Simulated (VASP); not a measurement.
Method: PBE GGA, VASP's PBE PAW potentials (set 64) (plane waves; VASP).

VASP input:

KPOINTS:
```
Regular mesh
0
Gamma
  12 12 12
```

INCAR:
```
# general
SYSTEM  = ZrC
PREC    = Accurate
ENCUT   = 600
LREAL   = .FALSE.
LASPH   = .TRUE.

# electronic loop
EDIFF   = 1E-7
NELM    = 100
ALGO    = Normal
LMAXMIX = 4

# smearing
ISMEAR  = 1
SIGMA   = 0.1

# functional
GGA     = PE

# ions
ISIF    = 2

# output
LWAVE   = .FALSE.
LCHARG  = .FALSE.
```

### POSCAR
```
ZrC
1
    0.0000000000     2.3554802709     2.3554802709
    2.3554802709     0.0000000000     2.3554802709
    2.3554802709     2.3554802709    -0.0000000000
Zr C
1 1
Direct
 -0.0212270935   0.0212270935   0.0212270935
  0.5000000000   0.5000000000   0.5000000000
```

POTCAR, in this order: Zr_sv C (PBE.64 set). Program: vasp_std.

Output of the run:

OSZICAR:
```
       N       E                     dE             d eps       ncg     rms          rms(c)
DAV:   1     0.117220299173E+03    0.11722E+03   -0.95732E+03  3912   0.149E+03
DAV:   2    -0.163865989662E+02   -0.13361E+03   -0.12656E+03  4516   0.358E+02
DAV:   3    -0.226824511961E+02   -0.62959E+01   -0.61869E+01  5912   0.689E+01
DAV:   4    -0.229263740871E+02   -0.24392E+00   -0.24377E+00  5056   0.129E+01
DAV:   5    -0.229307602163E+02   -0.43861E-02   -0.43857E-02  5696   0.160E+00    0.211E+01
DAV:   6    -0.195669307432E+02    0.33638E+01   -0.16686E+01  4392   0.285E+01    0.796E+00
DAV:   7    -0.194402820520E+02    0.12665E+00   -0.77560E-01  4672   0.714E+00    0.582E+00
DAV:   8    -0.194327397563E+02    0.75423E-02   -0.14038E-01  4316   0.358E+00    0.140E+00
DAV:   9    -0.194288164609E+02    0.39233E-02   -0.29888E-02  5000   0.119E+00    0.460E-01
DAV:  10    -0.194291680634E+02   -0.35160E-03   -0.19973E-03  4528   0.579E-01    0.337E-01
DAV:  11    -0.194289982015E+02    0.16986E-03   -0.65894E-04  4368   0.209E-01    0.178E-02
DAV:  12    -0.194289965592E+02    0.16423E-05   -0.11033E-05  5752   0.372E-02    0.112E-02
DAV:  13    -0.194289961780E+02    0.38117E-06   -0.38265E-07  4684   0.614E-03    0.133E-03
DAV:  14    -0.194289961886E+02   -0.10546E-07   -0.19044E-08  2552   0.123E-03
   1 F= -.19428996E+02 E0= -.19429029E+02  d E =0.993495E-04
```

File OUTCAR:
```
------------------------ aborting loop because EDIFF is reached ----------------------------------------
  FORCE on cell =-STRESS in cart. coord.  units (eV):
  Direction    XX          YY          ZZ          XY          YZ          ZX
  --------------------------------------------------------------------------------------
  Total        0.3749057     -0.0357047     -0.0357047     -0.0000000      0.0000000      0.0000000
  in kB       22.9807485     -2.1886078     -2.1886078     -0.0000000      0.0000000      0.0000000
  external PRESSURE =       6.2011776 kB  Pullay stress =       0.0000000 kB
  volume of cell :       26.14
      direct lattice vectors                 reciprocal lattice vectors
     0.000000000  2.355480271  2.355480271    -0.212270935  0.212270935  0.212270935
     2.355480271  0.000000000  2.355480271     0.212270935 -0.212270935  0.212270935
     2.355480271  2.355480271  0.000000000     0.212270935  0.212270935 -0.212270935
 POSITION                                       TOTAL-FORCE (eV/Angst)
 -----------------------------------------------------------------------------------
      0.10000      2.35548      2.35548        -0.646168      0.000000      0.000000
      2.35548      2.35548      2.35548         0.646168      0.000000      0.000000
 -----------------------------------------------------------------------------------
    total drift:                                0.000030      0.000000      0.000000
  FREE ENERGIE OF THE ION-ELECTRON SYSTEM (eV)
  ---------------------------------------------------
  free  energy   TOTEN  =       -19.4289961886 eV

  energy  without entropy=      -19.4290955381  energy(sigma->0) =      -19.42902931
```
(Selected blocks of OUTCAR.)

File OUTCAR:
```
 val. band max:        9.6049042674   @ k =   0.0000   0.0833   0.0833

 cond. band min:       9.6322615213   @ k =   0.0000   0.4167   0.3333


 Fermi energy:         9.6107353203

 k-point     1 :       0.0000    0.0000    0.0000
  band No.  band energies     occupation
      1     -38.5967      2.00000
      2     -16.3142      2.00000
      3     -16.3142      2.00000
      4     -16.3139      2.00000
      5      -1.7366      2.00000
      6       9.9757     -0.00000
      7       9.9757     -0.00000
      8      10.2088     -0.00000
      9      10.6248     -0.00000
     10      11.1490     -0.00000
     11      11.1490     -0.00000
     12      12.3281      0.00000

 k-point     2 :       0.0833    0.0000    0.0000
  band No.  band energies     occupation
      1     -38.5901      2.00000
      2     -16.3744      2.00000
      3     -16.3195      2.00000
      4     -16.3191      2.00000
      5      -1.5811      2.00000
      6       9.1459      2.00000
      7       9.5165      2.03601
      8       9.7879     -0.03110
      9      10.8407     -0.00000
     10      11.0625     -0.00000
     11      11.3980     -0.00000
     12      13.1965      0.00000

 k-point     3 :       0.1667    0.0000    0.0000
  band No.  band energies     occupation
      1     -38.5722      2.00000
      2     -16.5350      2.00000
      3     -16.3339      2.00000
      4     -16.3335      2.00000
      5      -1.1422      2.00000
      6       7.9698      2.00000
      7       8.6088      2.00000
      8       8.7523      2.00000
      9      11.3234     -0.00000
     10      11.4126     -0.00000
     11      11.8275      0.00000
     12      14.6899      0.00000

 k-point     4 :       0.2500    0.0000    0.0000
  band No.  band energies     occupation
      1     -38.5477      2.00000
      2     -16.7468      2.00000
      3     -16.3536      2.00000
      4     -16.3531      2.00000
      5      -0.4936      2.00000
      6       6.7435      2.00000
...
```

The compound is ZrC in the rock salt structure. This cell was strained or had an atom moved on purpose.
